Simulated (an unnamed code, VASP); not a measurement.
## Two plane-wave programs on BiBH2

```
CELL_PARAMETERS angstrom
3.89711 0.00000 0.00000
-1.94855 3.37500 0.00000
0.00000 0.00000 32.00000
ATOMIC_POSITIONS crystal
B 0.33333 0.66667 0.50985
Bi 0.66667 0.33333 0.48938
H 0.33333 0.66667 0.54751
H 0.66667 0.33333 0.43326
```

The cell was built by a generator and needn't be a form met in nature.

Alike in both runs: functional PBE; dispersion D3(BJ); k mesh 6 × 6 × 1; occupations gaussian, width 0.1 eV; no spin polarisation.

The unnamed code relaxed the structure, and its values are those at the end. VASP's run is a single point on that final structure, the one shown.

|  | VASP | unnamed code |
| --- | --- | --- |
| version | VASP 6.6.1 | unnamed code |
| potentials or method | VASP PAW PBE potentials, release 64 (B, Bi_d, H) | scalar-relativistic, plane waves, PAW |
| plane-wave cutoff (eV) | 520 | 420 |
| valence electrons in the cell | 20 | 20 |

```tsv
	VASP	unnamed code	unnamed code less VASP
gap on the k mesh at the Fermi level (eV)	1.39	1.39	+0.003
least direct gap on the mesh (eV)	1.39	1.39	+0.003
rms of the force components (eV/Å)	0.005	0.000	-0.0050
```

Caveats: spin-orbit coupling is left out, which as a rule narrows the gap of such compounds by several tenths of an eV. As with any semilocal functional, this PBE gap is likely too small.
